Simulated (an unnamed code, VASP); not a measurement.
# Zr2CO2: VASP beside the unnamed code, part 2 of 2

Wanted: the spread between two codes on one cell, functional and k mesh. Of the first pair: The structure shown is frame 15 of the unnamed code's trajectory.

VASP 6.6.1 and the unnamed code.

So far: Starting point; the unnamed code: dynamics, PBE with D3(BJ).

## (3) VASP: single point, PBE with D3(BJ), pair 1

Level of this step: PBE with D3(BJ); plane waves and PAW (C, Zr_sv, O) (VASP).

The same cell, functional and mesh now go to VASP, with its own data sets.

Lines of VASP's logs that name or quote its potential files are left out.

Contents of INCAR:

```
SYSTEM = Zr2CO2
PREC = Accurate
ENCUT = 520
EDIFF = 1E-06
NELM = 120
ISMEAR = 0
SIGMA = 0.01
LREAL = Auto
ALGO = Normal
GGA = PE
IVDW = 12
NBANDS = 376
LASPH = .TRUE.
LORBIT = 11
LWAVE = .FALSE.
LCHARG = .FALSE.
ISIF = 2
GGA_COMPAT = .FALSE.
EFERMI = MIDGAP
KPAR = 4
```

Contents of POSCAR:

```
Zr2CO2
1.0
    6.7524000000      0.0000000000      0.0000000000
   -3.3762000000      5.8477500000      0.0000000000
    0.0000000000      0.0000000000     40.7800000000
C Zr O
16 32 32
Direct
    0.0056919424      0.0014022487      0.2298111820
    0.0143555162      0.4894361079      0.2276115743
    0.5090616803      0.0083194391      0.2279548798
    0.5046645578      0.4945491856      0.2281289848
    0.1862583654      0.3520499337      0.4114565964
    0.1736463827      0.8387328460      0.4123933301
    0.6464625277      0.3296823565      0.4105076018
    0.6611202005      0.8367833782      0.4096125552
    0.9980734222      0.0071651490      0.5899019127
    0.0190812223      0.5041597196      0.5898651300
    0.4972874646      0.0135607712      0.5898504169
    0.5059501631      0.5146252832      0.5917606670
    0.1499238295      0.3292890428      0.7718832761
    0.1599129872      0.8423068702      0.7726557136
    0.6755787624      0.3545637211      0.7731780284
    0.6827240107      0.8324227267      0.7713388916
    0.1653556970      0.3239878586      0.2619372241
    0.3337562551      0.1670386046      0.1938057872
    0.1638462971      0.8337052713      0.2608435508
    0.3314132438      0.6651960156      0.1936954389
    0.6700499305      0.3321619426      0.2620671898
    0.8295477231      0.1661151725      0.1937248651
    0.6592016882      0.8257192937      0.2620009809
    0.8337722593      0.6660339447      0.1936635606
    0.3286812932      0.6663075542      0.4437567435
    0.4991649545      0.5034243940      0.3766135360
    0.3329123193      0.1691419777      0.4444188328
    0.4953036194      0.0029584028      0.3777072094
    0.8282697276      0.6623744175      0.4441834232
    0.0115009037      0.5054080629      0.3770524767
    0.8240296797      0.1590184259      0.4449730260
    0.9984778503      0.0010431362      0.3760814125
    0.1695902529      0.3275105810      0.6226140265
    0.3294503155      0.1660980719      0.5561402648
    0.1665380840      0.8379633192      0.6242226582
    0.3503734586      0.6775255440      0.5547229034
    0.6550508384      0.3294429481      0.6238965179
    0.8331747908      0.1642170065      0.5555762629
    0.6587703051      0.8344234962      0.6241172143
    0.8267299838      0.6620495062      0.5556522805
    0.3336879724      0.6599119319      0.8057405591
    0.5117018459      0.5004488906      0.7375772437
    0.3322321316      0.1627463554      0.8066478666
    0.5047054244      0.9983925441      0.7392545365
    0.8327243119      0.6724979693      0.8057479156
    0.9973470633      0.5041426190      0.7378567925
    0.8354882057      0.1726647001      0.8059857773
    0.9987573901      0.0006840238      0.7388155959
    0.3385311216      0.1529819161      0.2826753310
    0.1848446379      0.3366936001      0.1712064738
    0.3362187163      0.6538070198      0.2838965179
    0.1601976877      0.8235646189      0.1724276606
    0.8227565109      0.1817964174      0.2829720451
    0.6665947557      0.3275618828      0.1735188818
    0.8532486700      0.6725834723      0.2830946542
    0.6724960167      0.8347142063      0.1708925944
    0.5090014883      0.5068958146      0.4668317803
    0.3351932330      0.6840408704      0.3549828347
    0.5051603231      0.0070625454      0.4663707700
    0.3493914998      0.1679791373      0.3543771457
    0.0018917327      0.5145055791      0.4662236390
    0.8474851912      0.6795092129      0.3547008337
    0.0030783273      0.0144500021      0.4657552722
    0.8619215739      0.1727502031      0.3551250613
    0.3321089762      0.1762729255      0.6450931829
    0.1583543871      0.3275789834      0.5356253065
    0.3339917385      0.6634517549      0.6450662089
    0.1690990287      0.8365097687      0.5327685140
    0.8295208444      0.1658244624      0.6470255027
    0.6680732905      0.3456543115      0.5342766062
    0.8296073776      0.6645461930      0.6436758215
    0.6862952622      0.8443931427      0.5345855812
    0.4897708656      0.4995938609      0.8288205002
    0.3338838508      0.6597409260      0.7157822462
    0.5098446229      0.9976230174      0.8263511525
    0.3353730719      0.1663032790      0.7181951937
    0.0018320656      0.5041084178      0.8264320745
    0.8250903652      0.6550382626      0.7169127023
    0.0025460705      0.0076097644      0.8286316822
    0.8427419241      0.1646616220      0.7183325159
```

Contents of KPOINTS:

```
Automatic mesh
0
Gamma
2 2 1
0 0 0
```

Potentials, in the order of the species: C, Zr_sv and O (PBE family, release 64).

The run is started by

```console
> mpirun -np 8 vasp_std
```

Numbers of over 12 decimals in the logs are rounded to 6 here.

The log of the run:

```text
[banner, memory and clock lines left out]
running    8 mpi-ranks, on    1 nodes
[...]
|                                                                             |
|           W    W    AA    RRRRR   N    N  II  N    N   GGGG   !!!           |
|           W    W   A  A   R    R  NN   N  II  NN   N  G    G  !!!           |
|           W    W  A    A  R    R  N N  N  II  N N  N  G       !!!           |
|           W WW W  AAAAAA  RRRRR   N  N N  II  N  N N  G  GGG   !            |
|           WW  WW  A    A  R   R   N   NN  II  N   NN  G    G                |
|           W    W  A    A  R    R  N    N  II  N    N   GGGG   !!!           |
|                                                                             |
|     For optimal performance we recommend to set                             |
|       NCORE = 2 up to number-of-cores-per-socket                            |
|     NCORE specifies how many cores store one orbital (NPAR=cpu/NCORE).      |
|     This setting can greatly improve the performance of VASP for DFT.       |
|     The default, NCORE=1 might be grossly inefficient on modern             |
|     multi-core architectures or massively parallel machines. Do your        |
|     Unfortunately you need to use the default for GW and RPA                |
|     calculations (for HF NCORE is supported but not extensively tested      |
|     yet).                                                                   |
|                                                                             |

 LDA part: xc-table for (Slater+PW92), standard interpolation
 POSCAR, INCAR and KPOINTS ok, starting setup
[...]
entering main loop
       N       E                     dE             d eps       ncg     rms          rms(c)
DAV:   1     0.724270011003E+04    0.72427E+04   -0.33680E+05  3088   0.163E+03
DAV:   2    -0.523601564340E+02   -0.72951E+04   -0.70523E+04  3528   0.481E+02
DAV:   3    -0.828575486696E+03   -0.77622E+03   -0.76845E+03  3896   0.141E+02
DAV:   4    -0.904367515551E+03   -0.75792E+02   -0.75702E+02  5216   0.371E+01
[...]
DAV:  26    -0.752448205105E+03   -0.47273E-05   -0.28633E-07  2016   0.536E-04    0.189E-04
DAV:  27    -0.752448206543E+03   -0.14383E-05   -0.95153E-08  1832   0.362E-04    0.123E-04
DAV:  28    -0.752448207176E+03   -0.63350E-06   -0.49367E-08  1832   0.256E-04
   1 F= -.77180227E+03 E0= -.77180227E+03  d E =0.000000E+00
```

From OUTCAR (step 3):

```text
  FREE ENERGIE OF THE ION-ELECTRON SYSTEM (eV)
  ---------------------------------------------------
  free  energy   TOTEN  =      -771.8022721550 eV

  energy  without entropy=     -771.8022721550  energy(sigma->0) =     -771.80227215
```

## (4) Comparison

Known differences besides the potentials themselves: fixed occupations in the unnamed code, narrow Gaussian smearing in VASP; the cutoff is 420 eV in the unnamed code and 520 eV in VASP (PREC = Accurate, projectors in real space). Total energies have different zeros and are not compared.

Forces on 9 of the 80 atoms, those with the largest forces and the largest differences (eV/Å; atoms numbered as in POSCAR):

| atom | unnamed code x, y, z | VASP x, y, z |
| --- | --- | --- |
| C12 | 0.179, -0.540, -1.557 | 0.181, -0.542, -1.560 |
| Zr21 | -0.650, 0.257, -0.429 | -0.683, 0.282, -0.447 |
| Zr33 | -1.991, 0.912, 0.158 | -2.012, 0.917, 0.151 |
| Zr36 | -1.965, -0.909, 0.866 | -1.972, -0.913, 0.865 |
| Zr37 | 1.445, 0.524, 0.029 | 1.460, 0.525, 0.023 |
| Zr38 | 0.126, 1.483, 0.946 | 0.111, 1.495, 0.953 |
| Zr40 | 1.522, 0.287, 0.662 | 1.535, 0.296, 0.675 |
| O53 | 1.804, -1.211, 0.656 | 1.836, -1.235, 0.687 |
| O64 | -1.077, 0.623, 0.127 | -1.107, 0.636, 0.102 |

The forces differ by 11 meV/Å r.m.s., which is 2.0 % of the r.m.s. force of 0.573 eV/Å (both taken over all components). Where the cell holds vacuum, a pressure given here is an average over it and none of the material.

## (5) the unnamed code: dynamics, PBE with D3(BJ)

One frame of this run of dynamics is then solved in both programs, so the motion causes no difference.

The structure compared here is frame 31 of the unnamed code's trajectory.

This is the run of step 2 again, met here at its other cell.

## (6) VASP: single point, PBE with D3(BJ), pair 2

The same cell, functional and mesh now go to VASP, with its own data sets.

INCAR is that of step 3.

Contents of POSCAR:

```
Zr2CO2
1.0
    6.7524000000      0.0000000000      0.0000000000
   -3.3762000000      5.8477500000      0.0000000000
    0.0000000000      0.0000000000     40.7800000000
C Zr O
16 32 32
Direct
    0.0027307111      0.9924586379      0.2277464443
    0.0157410697      0.4902227352      0.2257454635
    0.5191374343      0.9994442307      0.2259808730
    0.5129488852      0.5055790689      0.2281314370
    0.1874194963      0.3589927750      0.4101226091
    0.1769714173      0.8410585268      0.4113903874
    0.6644269515      0.3462699329      0.4105370280
    0.6786663500      0.8497798298      0.4102476704
    0.0068276311      0.0103971613      0.5898700343
    0.0177463802      0.5157368219      0.5886316822
    0.4951911291      0.0099012441      0.5889014223
    0.5063430596      0.5112051644      0.5880529671
    0.1607084593      0.3319909367      0.7726949485
    0.1716605667      0.8458979950      0.7729009318
    0.6671032150      0.3409003463      0.7727145660
    0.6653929904      0.8312598863      0.7720769985
    0.1634120273      0.3142063187      0.2618195194
    0.3356754898      0.1708178359      0.1932368808
    0.1623513874      0.8313966910      0.2603212359
    0.3317483385      0.6641186781      0.1933276116
    0.6710967823      0.3304347826      0.2623810692
    0.8285986401      0.1642170065      0.1936047082
    0.6514930153      0.8172031978      0.2623639039
    0.8300186466      0.6630584413      0.1927121138
    0.3239163017      0.6670257791      0.4435703776
    0.4943817991      0.5043136249      0.3767140755
    0.3307570423      0.1709033389      0.4446885728
    0.4934169645      0.0071822496      0.3787175086
    0.8250864088      0.6612799795      0.4446370770
    0.0191956218      0.5116155786      0.3776189308
    0.8154821025      0.1523491941      0.4459122119
    0.9985173679      0.0000855030      0.3753212359
    0.1678592451      0.3228934205      0.6222118686
    0.3256348886      0.1638578941      0.5552305051
    0.1654058055      0.8366465735      0.6247351643
    0.3569910919      0.6853405156      0.5536243256
    0.6507888340      0.3271685691      0.6247572339
    0.8378179634      0.1698602026      0.5550073565
    0.6561732853      0.8399811893      0.6249190780
    0.8284685873      0.6594844171      0.5552256008
    0.3337090294      0.6537044162      0.8061500736
    0.5157497521      0.4952161088      0.7368391368
    0.3304353855      0.1605745800      0.8074423737
    0.5073895039      0.9941344962      0.7392717018
    0.8333166176      0.6753708691      0.8064149093
    0.9997354570      0.5074088325      0.7377979402
    0.8392368751      0.1792142277      0.8059808730
    0.9969887945      0.0007011244      0.7396591466
    0.3421842896      0.1508101407      0.2817680235
    0.1903790680      0.3341969133      0.1715497793
    0.3402147069      0.6483519302      0.2827390878
    0.1653730935      0.8236672224      0.1735017165
    0.8309464971      0.1703048181      0.2831535066
    0.6708526274      0.3294429481      0.1739210397
    0.8483511591      0.6676756017      0.2815546837
    0.6831793030      0.8329186439      0.1713437960
    0.5158793138      0.5159420290      0.4666920059
    0.3313709007      0.6862297465      0.3558827857
    0.5107976976      0.0118507118      0.4663168220
    0.3516987436      0.1797614467      0.3558116724
    0.9969440274      0.5109486555      0.4650465915
    0.8583157300      0.6862126459      0.3569347719
    0.9961806402      0.0163823693      0.4640387445
    0.8783803466      0.1964858279      0.3567582148
    0.3335437372      0.1730409132      0.6452550270
    0.1674462021      0.3380616476      0.5356277587
    0.3314825568      0.6708734129      0.6436807258
    0.1775447807      0.8435381129      0.5339406572
    0.8212645589      0.1643880125      0.6452157921
    0.6631115980      0.3443204651      0.5351226091
    0.8296329199      0.6720020521      0.6421260422
    0.6861902912      0.8470266342      0.5340608141
    0.4873911544      0.5013210209      0.8281682197
    0.3394132290      0.6682228207      0.7183692987
    0.5014209266      0.9932452653      0.8256498283
    0.3452341051      0.1667136933      0.7200098087
    0.0071390479      0.5088281818      0.8262702305
    0.8328757382      0.6599461331      0.7166650319
    0.0017313045      0.0100380488      0.8284428641
    0.8332089597      0.1688170664      0.7197547818
```

KPOINTS is that of step 3.

The run is started by

```console
> mpirun -np 8 vasp_std
```

The log of the run:

```text
[banner, memory and clock lines left out]
running    8 mpi-ranks, on    1 nodes
[...]
[... a notice as in an earlier step ...]

 LDA part: xc-table for (Slater+PW92), standard interpolation
 POSCAR, INCAR and KPOINTS ok, starting setup
[...]
entering main loop
       N       E                     dE             d eps       ncg     rms          rms(c)
DAV:   1     0.727086712704E+04    0.72709E+04   -0.33688E+05  3088   0.163E+03
DAV:   2    -0.498006394471E+02   -0.73207E+04   -0.70841E+04  3528   0.481E+02
DAV:   3    -0.830273271128E+03   -0.78047E+03   -0.77335E+03  3920   0.142E+02
DAV:   4    -0.905462266083E+03   -0.75189E+02   -0.75098E+02  5208   0.368E+01
[...]
DAV:  26    -0.752109077858E+03   -0.38448E-05   -0.21506E-07  1952   0.500E-04    0.217E-04
DAV:  27    -0.752109079255E+03   -0.13966E-05   -0.94782E-08  1896   0.365E-04    0.105E-04
DAV:  28    -0.752109079764E+03   -0.50890E-06   -0.52540E-08  1912   0.269E-04
   1 F= -.77146400E+03 E0= -.77146400E+03  d E =0.000000E+00
```

From OUTCAR (step 6):

```text
  FREE ENERGIE OF THE ION-ELECTRON SYSTEM (eV)
  ---------------------------------------------------
  free  energy   TOTEN  =      -771.4640042085 eV

  energy  without entropy=     -771.4640042085  energy(sigma->0) =     -771.46400421
```

## (7) Differences

Forces on 9 of the 80 atoms, those with the largest forces and the largest differences (eV/Å; atoms numbered as in POSCAR):

| atom | unnamed code x, y, z | VASP x, y, z |
| --- | --- | --- |
| Zr31 | 0.341, 1.493, -1.253 | 0.352, 1.529, -1.280 |
| Zr33 | -1.719, 1.111, -1.119 | -1.736, 1.120, -1.123 |
| Zr35 | -0.202, -1.350, -1.870 | -0.205, -1.351, -1.874 |
| Zr36 | -1.502, -1.116, 1.378 | -1.510, -1.126, 1.379 |
| Zr37 | 1.363, 0.899, -1.664 | 1.379, 0.911, -1.675 |
| Zr42 | -1.454, -0.197, 1.468 | -1.475, -0.191, 1.481 |
| Zr46 | 1.266, -0.310, 1.223 | 1.279, -0.314, 1.229 |
| O59 | -0.931, -0.416, 0.645 | -0.967, -0.434, 0.677 |
| O62 | -0.522, -0.569, -0.748 | -0.524, -0.607, -0.776 |

The forces differ by 13 meV/Å r.m.s., which is 2.0 % of the r.m.s. force of 0.647 eV/Å (both taken over all components). Where the cell holds vacuum, a pressure given here is an average over it and none of the material.

## (8) Results

```
r.m.s. force difference (single point, PBE with D3(BJ), pair 1) : 2.0 % of the r.m.s. force
r.m.s. force difference (single point, PBE with D3(BJ), pair 2) : 2.0 % of the r.m.s. force
```

**Reading.** The r.m.s. force difference is 2.0 % of the r.m.s. force (single point, PBE with D3(BJ), pair 2), within the 3 % picked in this series as the mark of a large difference. Such differences can come from data sets, numerical settings and the points named under the comparisons, not from the functional's error against experiment.

[Lines on the potential files, build, host, timing and source positions are cut from VASP's logs without a mark.]

[Logs are printed without paths, hosts, clocks, repeated set-up lines and the standing remarks that a program may print on its own settings, such as how far it seeks lower states.]

[Hosts, paths, dates, database ids (printed as entryN), source tags and the programs' standing remarks are cut or masked in the printed files.]

[VASP runs that did not converge can be left out without a line of their own.]
